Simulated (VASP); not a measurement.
VASP runs on HgS (space group F-43m) share one base input (PBE GGA, plane waves, VASP's PBE PAW potentials (set 64)) and change the settings named in each case.

### INCAR
```
ALGO = Normal
EDIFF = 1E-6
ENCUT = 300
GGA = PE
ISIF = 2
ISMEAR = -1
LASPH = .True.
LCHARG = .False.
LMAXMIX = 6
LREAL = .False.
LWAVE = .False.
NELM = 100
PREC = Accurate
SIGMA = 0.05
SYSTEM = HgS
```

POSCAR:
```
HgS
1
    0.0000000000     2.9236350000     2.9236350000
    2.9236350000     0.0000000000     2.9236350000
    2.9236350000     2.9236350000     0.0000000000
Hg S
1 1
Direct
  0.0000000000   0.0000000000   0.0000000000
  0.2500000000   0.2500000000   0.2500000000
```

**KPOINTS**
```
Automatic mesh
0
Gamma
13 13 13
0 0 0
```

POTCAR, in this order: Hg S (PBE.64 set). Program: vasp_std.

```
change                                                                                                              E(σ→0) (eV/atom)  pressure (GPa)  −TS (eV)
------------------------------------------------------------------------------------------------------------------  ----------------  --------------  --------
base run                                                                                                                     -2.2464            4.23   -0.0002
GGA removed, POTCAR Hg S (LDA.64 set)                                                                                        -2.9861             ___   -0.0002
GGA_COMPAT = .FALSE., LNONCOLLINEAR = .TRUE., LSORBIT = .TRUE., MAGMOM = 0.0 0.0 0.0 0.0 0.0 0.0, program vasp_ncl           -2.3876             ___   -0.0002
KPOINTS 2×2×2 Γ-centred mesh                                                                                                 -1.7466            8.07   -0.0239
```

Complete the blanks.

- GGA_COMPAT = .FALSE., LNONCOLLINEAR = .TRUE., LSORBIT = .TRUE., MAGMOM = 0.0 0.0 0.0 0.0 0.0 0.0, program vasp_ncl, pressure (GPa): 3.74
- GGA removed, POTCAR Hg S (LDA.64 set), pressure (GPa): -0.92

Energies of different potentials or functionals have different zeros. Unless said otherwise, spin-orbit coupling is left out, though it shifts the bands of the heavy elements here.

Left out are runs that ran out of time, are held back, or changed the cell or the kind of run, fixed moments of cells without a moment, rows past the twelfth, gaps on odd meshes, pressures of charged cells and columns that move by less than the noise.

The structure comes from a computed database's HgS entry; how it stands against other phases isn't given here. The cell was not relaxed at this level, its lattice was scaled by up to 2.5 %.
